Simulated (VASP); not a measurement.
# LiScSe2 (CuAu-ordered zincblende type (invented)) (P-4m2) in VASP: single point with PBE0

Aim: the single point of LiScSe2 (CuAu-ordered zincblende type (invented)) with PBE0.

Program: VASP 6.6.1. These are calculated values, not measurements. Logs are shortened: lines on timing, memory, paths and dates and some standing lists are left out, and cuts for length are marked.

## Step 1: The cell of the first run

The structure is tetragonal, space group P-4m2 (No. 115). Conventional cell: a = 4.209 Å, b = 4.209 Å, c = 6.029 Å, α = 90.00°, β = 90.00°, γ = 90.00°. Li (site symmetry -4m2) has 4 Se at 2.60 Å within 3.4 Å. Within 3.4 Å of Sc (site symmetry -4m2) lie 4 Se at 2.58 Å. Within 3.4 Å of Se (site symmetry 2mm) lie 2 Sc at 2.58 Å and 2 Li at 2.60 Å.

## Step 2: Single point, PBE0

The input, POSCAR:

```
LiScSe2
1.0
    4.2094025233      0.0000000000      0.0000000000
    0.0000000000      4.2094025233      0.0000000000
    0.0000000000      0.0000000000      6.0285057375
Li Sc Se
1 1 2
Direct
    0.0000000000      0.0000000000      0.0000000000
    0.5000000000      0.5000000000      0.5000000000
    0.0000000000      0.5000000000      0.2519319782
    0.5000000000      0.0000000000      0.7480680218
```

The input, INCAR.step1:

```
SYSTEM = LiScSe2
  PREC = Accurate
  ENCUT = 520
  EDIFF = 1E-5
  ISMEAR = 0
  SIGMA = 0.01
  LREAL = .FALSE.
  LASPH = .TRUE.
  NELM = 100
  ALGO = Normal
  ISIF = 2
  LWAVE = .TRUE.
  GGA = PE
  NBANDS = 21
  LUSENCCL = .FALSE.
```

The input, INCAR.step2:

```
SYSTEM = LiScSe2
  PREC = Accurate
  ENCUT = 520
  EDIFF = 1E-6
  ISMEAR = 0
  SIGMA = 0.01
  LREAL = .FALSE.
  LASPH = .TRUE.
  NELM = 100
  ALGO = Normal
  ISIF = 2
  LWAVE = .FALSE.
  LCHARG = .TRUE.
  GGA = PE
  LHFCALC = .TRUE.
  AEXX = 0.25
  PRECFOCK = Normal
  LELF = .TRUE.
  LVHAR = .TRUE.
  ISTART = 1
  NBANDS = 21
  LUSENCCL = .FALSE.
```

The input, KPOINTS:

```
Automatic mesh
0
G
  4 4 4
  0 0 0
```

Potentials or basis: VASP PAW PBE potentials, release 64 (Li_sv, Sc_sv, Se).

The run is started by

```
$ cat potpaw_PBE.64/Li_sv/POTCAR potpaw_PBE.64/Sc_sv/POTCAR potpaw_PBE.64/Se/POTCAR > POTCAR
$ cp INCAR.step1 INCAR
$ mpirun -np 1 vasp_std > vasp.out
$ cp INCAR.step2 INCAR
$ mpirun -np 1 vasp_std > vasp.out
```

OUTCAR:

```text
SYSTEM = LiScSe2
   PREC = Accurate
   ENCUT = 520
   EDIFF = 1E-6
   ISMEAR = 0
   LREAL = .FALSE.
   LASPH = .TRUE.
   NELM = 100
   ISIF = 2
   GGA = PE
   LHFCALC = .TRUE.
   AEXX = 0.25
   PRECFOCK = Normal
   ISTART = 1

 ion  position               nearest neighbor table
   1  0.000  0.000  0.000-   3 2.60   4 2.60   3 2.60   4 2.60
   2  0.500  0.500  0.500-   3 2.58   4 2.58   4 2.58   3 2.58
   3  0.000  0.500  0.252-   2 2.58   2 2.58   1 2.60   1 2.60
   4  0.500  0.000  0.748-   2 2.58   2 2.58   1 2.60   1 2.60

  LATTYP: Found a simple tetragonal cell.
 ALAT       =     4.2094025233
 C/A-ratio  =     1.4321523551

  Lattice vectors:

 A1 = (   4.2094025233,   0.0000000000,   0.0000000000)
 A2 = (   0.0000000000,   4.2094025233,   0.0000000000)
 A3 = (   0.0000000000,   0.0000000000,   6.0285057375)

Analysis of symmetry for initial positions (statically):
=====================================================================
 Subroutine PRICEL returns:
 Original cell was already a primitive cell.

 Routine SETGRP: Setting up the symmetry group for a
 simple tetragonal supercell.

 Subroutine GETGRP returns: Found  8 space group operations
 (whereof  8 operations were pure point group operations)
 out of a pool of 16 trial point group operations.

The static configuration has the point symmetry D_2d.

Analysis of symmetry for dynamics (positions and initial velocities):
=====================================================================
 Subroutine PRICEL returns:
 Original cell was already a primitive cell.

 Routine SETGRP: Setting up the symmetry group for a
 simple tetragonal supercell.

 Subroutine GETGRP returns: Found  8 space group operations
 (whereof  8 operations were pure point group operations)
 out of a pool of 16 trial point group operations.

The dynamic configuration has the point symmetry D_2d.

 Subroutine INISYM returns: Found  8 space group operations
 (whereof  8 operations are pure point group operations),
 and found     1 'primitive' translations

----------------------------------------------------------------------------------------

                                     Primitive cell

  volume of cell :     106.8195

  direct lattice vectors                    reciprocal lattice vectors
     4.209402523  0.000000000  0.000000000     0.237563406  0.000000000  0.000000000
     0.000000000  4.209402523  0.000000000     0.000000000  0.237563406  0.000000000
     0.000000000  0.000000000  6.028505737     0.000000000  0.000000000  0.165878585
[... 91 lines left out ...]
   PSTRESS=    0.0 pullay stress
   NELECT =      26.0000    total number of electrons
   NUPDOWN=      -1.0000    fix difference up-down
   EMIN   =  10.00;   EMAX   =-10.00  energy-range for DOS
   EFERMI =   0.00;   METHOD = LEGACY
   ISMEAR =     0;   SIGMA  =   0.01  broadening in eV -4-tet -1-fermi 0-gaus
   EFERMI_NEDOS =   21; number of points for ismear=-14 and -15
   IALGO  =     38    algorithm
   IMIX   =      1    mixing-type and parameters
     AMIX     =   0.40;   BMIX     =  1.00
     AMIX_MAG =   1.60;   BMIX_MAG =  1.00
  volume/ion in A,a.u.               =      26.70       180.21
  Fermi-wavevector in a.u.,A,eV,Ry     =   1.022153  1.931588 14.215312  1.044796
  Thomas-Fermi vector in A             =   2.155816
   LORBIT       =      0    0 simple, 1 ext, 2 COOP (PROOUT), +10 PAW based schemes
   GGA     = PE    functional components
   LHFCALC =     T    Hartree Fock is set to
   PRECFOCK=normal    Normal, Fast or Accurate (Low or Medium for compatibility)
   ENCUT4O =  -1.0   cutoff for four orbital integrals eV
   NKREDX  =     1    reduce k-point grid by
   NKREDY  =     1    reduce k-point grid by
   NKREDZ  =     1    reduce k-point grid by
   AEXX    =    0.2500 exact exchange contribution
   HFSCREEN=    0.0000 screening length (either q_TF or 0.3 A-1)
   HFSCREENC=   0.0000 screening length for correlation (either q_TF or 0.3 A-1)
   ENCUTFOCK=  -1.0 apply spherical cutoff to Coloumb kernel
   IVDW    =     0    specifies the selected vdW correction
   LEPSILON=     F    determine dielectric tensor
   LRPA    =     F    only Hartree local field effects (RPA)
 non-spin polarized calculation
 Gauss-broadening in eV      SIGMA  =   0.01
  energy-cutoff  :      520.00
  volume of cell :      106.82
 maximum number of plane-waves:      2900
 NGX is ok and might be reduce to    32
  NGX = 24; NGY = 24; NGZ = 36

 number of electron      25.9999993 magnetization

 Free energy of the ion-electron system (eV)
  ---------------------------------------------------
  ext. energy  EPLUGINS =         0.00000000
  ---------------------------------------------------
  free energy    TOTEN  =       -26.79144258 eV

  energy without entropy =      -26.79144258  energy(sigma->0) =      -26.79144258

 E-fermi :  -0.4873     XC(G=0):  -6.4630

 val. band max:       -0.5918952275   @ k =   0.0000   0.0000   0.5000
 cond. band min:       3.4922541614   @ k =   0.5000   0.5000   0.0000
 fundamental gap:      4.0841493888
 Fermi energy:        -0.4873114086

 k-point     1 :       0.0000    0.0000    0.0000
  band No.  band energies     occupation
      1     -53.4274      2.00000
      2     -47.9936      2.00000
      3     -30.4944      2.00000
      4     -30.4342      2.00000
      5     -30.4342      2.00000
      6     -12.9247      2.00000
[... 421 lines left out ...]
     20       8.4599      0.00000
     21      10.2153      0.00000

------------------------ aborting loop because EDIFF is reached ----------------------------------------

  FORCE on cell =-STRESS in cart. coord.  units (eV):
  Direction    XX          YY          ZZ          XY          YZ          ZX
  --------------------------------------------------------------------------------------
  -------------------------------------------------------------------------------------
  Total       -0.4234732     -0.4234732     -0.4403703      0.0000000      0.0000000      0.0000000
  in kB       -6.3516414     -6.3516414     -6.6050787      0.0000000      0.0000000      0.0000000
  external PRESSURE =      -6.4361205 kB  Pullay stress =       0.0000000 kB

 VOLUME and BASIS-vectors are now :
 -----------------------------------------------------------------------------
  energy-cutoff  :      520.00
  volume of cell :      106.82
      direct lattice vectors                 reciprocal lattice vectors
     4.209402523  0.000000000  0.000000000     0.237563406  0.000000000  0.000000000
     0.000000000  4.209402523  0.000000000     0.000000000  0.237563406  0.000000000
     0.000000000  0.000000000  6.028505737     0.000000000  0.000000000  0.165878585

 POSITION                                       TOTAL-FORCE (eV/Angst)
 -----------------------------------------------------------------------------------
      0.00000      0.00000      0.00000        -0.000000      0.000000      0.000000
      2.10470      2.10470      3.01425         0.000000      0.000000      0.000000
      0.00000      2.10470      1.51877        -0.000000      0.000000      0.045924
      2.10470      0.00000      4.50973        -0.000000      0.000000     -0.045924
 -----------------------------------------------------------------------------------
    total drift:                               -0.000001      0.000003     -0.000007

  FREE ENERGIE OF THE ION-ELECTRON SYSTEM (eV)
  ---------------------------------------------------
  free  energy   TOTEN  =       -26.7914425788 eV

  energy  without entropy=      -26.7914425788  energy(sigma->0) =      -26.79144258
```

OUTCAR.step1:

```text
SYSTEM = LiScSe2
   PREC = Accurate
   ENCUT = 520
   EDIFF = 1E-5
   ISMEAR = 0
   LREAL = .FALSE.
   LASPH = .TRUE.
   NELM = 100
[... 652 lines left out ...]
      2.10470      2.10470      3.01425         0.000000      0.000000      0.000000
      0.00000      2.10470      1.51877        -0.000000     -0.000000     -0.022410
      2.10470      0.00000      4.50973         0.000000     -0.000000      0.022410
 -----------------------------------------------------------------------------------
    total drift:                                0.000000      0.000000     -0.000000

  FREE ENERGIE OF THE ION-ELECTRON SYSTEM (eV)
  ---------------------------------------------------
  free  energy   TOTEN  =       -20.8634033850 eV

  energy  without entropy=      -20.8634033850  energy(sigma->0) =      -20.86340339
```

OSZICAR.step1:

```text
N       E                     dE             d eps       ncg     rms          rms(c)
DAV:   1     0.241948986685E+03    0.24195E+03   -0.11093E+04   772   0.113E+03
DAV:   2     0.641876112697E+00   -0.24131E+03   -0.23514E+03   812   0.326E+02
DAV:   3    -0.220223600154E+02   -0.22664E+02   -0.22342E+02  1088   0.966E+01
DAV:   4    -0.234859852925E+02   -0.14636E+01   -0.14604E+01  1341   0.233E+01
DAV:   5    -0.235217283137E+02   -0.35743E-01   -0.35706E-01  1024   0.340E+00    0.832E+00
DAV:   6    -0.208736480790E+02    0.26481E+01   -0.70937E+00  1178   0.233E+01    0.326E+00
DAV:   7    -0.208570602550E+02    0.16588E-01   -0.25090E-01   958   0.298E+00    0.202E+00
DAV:   8    -0.208634569625E+02   -0.63967E-02   -0.10909E-01  1111   0.248E+00    0.387E-01
DAV:   9    -0.208628865950E+02    0.57037E-03   -0.32524E-02  1184   0.154E+00    0.215E-01
DAV:  10    -0.208631924350E+02   -0.30584E-03   -0.70147E-03  1185   0.864E-01    0.160E-01
DAV:  11    -0.208633664000E+02   -0.17396E-03   -0.30950E-03  1200   0.507E-01    0.672E-02
DAV:  12    -0.208633735629E+02   -0.71629E-05   -0.21303E-04  1001   0.106E-01    0.290E-02
DAV:  13    -0.208634105663E+02   -0.37003E-04   -0.20995E-04  1104   0.110E-01    0.157E-02
DAV:  14    -0.208634033850E+02    0.71813E-05   -0.43847E-05   927   0.648E-02
   1 F= -.20863403E+02 E0= -.20863403E+02  d E =-.644553-155
```

Run time: 5.2 min. Hardware: 1 × NVIDIA H100 80GB with 1 thread of Intel Xeon Platinum 8481C at 2.70GHz (Sapphire Rapids), shared host; peak memory 1.2 GiB.

What came out:

* Free energy: -26.7914 eV
* Largest force: 0.046 eV/Å
* Band gap on the k mesh: 4.08 eV (least direct gap 4.65 eV)

Forces on the atoms (eV/Å):
```
Li   0.000  0.000  0.000
Sc   0.000  0.000  0.000
Se   0.000  0.000  0.046
Se   0.000  0.000 -0.046
```

Levels at points of the mesh, in eV from the valence-band top:
```
           k point  band 10  band 11  band 12  band 13  band 14  band 15  band 16  band 17
(0.00, 0.00, 0.00)    -1.17    -0.67    -0.15    -0.15     4.94     5.04     5.15     5.43
(0.50, 0.00, 0.00)    -1.49    -0.99    -0.91    -0.11     5.00     5.27     5.45     5.47
(0.50, 0.50, 0.00)    -1.09    -0.78    -0.78    -0.56     4.08     4.08     5.26     5.30
(0.00, 0.00, 0.50)    -1.26    -1.26     0.00     0.00     4.75     5.15     5.77     6.60
(0.50, 0.00, 0.50)    -1.01    -0.91    -0.23    -0.07     5.01     5.26     5.46     6.07
(0.50, 0.50, 0.50)    -1.71    -1.06    -0.93    -0.93     4.31     4.31     5.17     5.38
```

Caveat: the cutoff is under 1.25 times the usual one of these potentials, so pressure, stress and relaxed cells hold a basis-set (Pulay) error; the PAW data sets were made with another functional, which shifts forces and pressure a little. A k mesh can miss the band edges.
